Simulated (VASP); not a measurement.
These are PBEsol GGA, VASP's PBE PAW potentials (set 64) (plane waves; VASP) values and carry that method's errors.

VASP input:

**POSCAR**
```
HgS
1
   -0.0000000000     2.7525903332     2.7525903332
    2.7525903332     0.0000000000     2.7525903332
    2.7525903332     2.7525903332     0.0000000000
Hg S
1 1
Direct
  0.0000000000   0.0000000000   0.0000000000
  0.2500000000   0.2500000000   0.2500000000
```

### INCAR
```
IBRION=2   ! conjugate gradients
LWAVE=.FALSE.
LASPH=.TRUE.
NELM=100   ! most electronic steps
SIGMA=0.1   ! width (eV)
PREC=Accurate
LMAXMIX=6   ! l cut-off of mixed one-centre charges
ISMEAR=1   ! Methfessel-Paxton
ENCUT=500   ! plane-wave cut-off (eV)
SYSTEM=HgS
GGA=PS
ISIF=3
PSTRESS=200   ! kbar
LCHARG=.FALSE.
NSW=40   ! most ionic steps
ALGO=Normal   ! blocked Davidson
LREAL=.FALSE.
EDIFFG=-0.02
EDIFF=1E-6   ! SCF stop (eV)
```

**KPOINTS**
```
kpoints
0
G
  11 11 11
0 0 0
```

POTCAR, in this order: Hg S (PBE.64 set). Program: vasp_std.

Unless said otherwise, spin-orbit coupling is left out, though it shifts the bands of the heavy elements here.

### Question
Estimate the energy per atom (σ→0) and band gap (on the k-mesh).

### Answer

```json
{
  "energy per atom (σ→0)": "-2.399 eV/atom",
  "band gap (on the k-mesh)": "none (metal, semimetal or under 0.01 eV)"
}
```

File OSZICAR:
```
...
DAV:   7    -0.480407038282E+01    0.20159E-01   -0.25284E-01  1506   0.455E+00    0.364E+00
DAV:   8    -0.479893556639E+01    0.51348E-02   -0.37381E-02  1571   0.300E+00    0.367E-01
DAV:   9    -0.479862868321E+01    0.30688E-03   -0.32496E-03  1661   0.904E-01    0.966E-02
DAV:  10    -0.479864160244E+01   -0.12919E-04   -0.13173E-04  1616   0.126E-01    0.417E-02
DAV:  11    -0.479864937129E+01   -0.77688E-05   -0.28122E-05  1581   0.760E-02    0.144E-02
DAV:  12    -0.479864791625E+01    0.14550E-05   -0.68853E-06  1661   0.434E-02    0.461E-03
DAV:  13    -0.479864825154E+01   -0.33530E-06   -0.11191E-06   853   0.840E-03
   1 F= 0.40819076E+00 E0= 0.40813364E+00  d E =0.408191E+00
```

The compound is HgS in the zinc blende structure, metacinnabar; cinnabar is the stable form at ambient conditions. It was relaxed first under an external pressure of 20 GPa. With PSTRESS set, F and E0 in the last line of OSZICAR include the pressure-volume term (they are enthalpies per cell); the energy per atom asked for leaves it out.
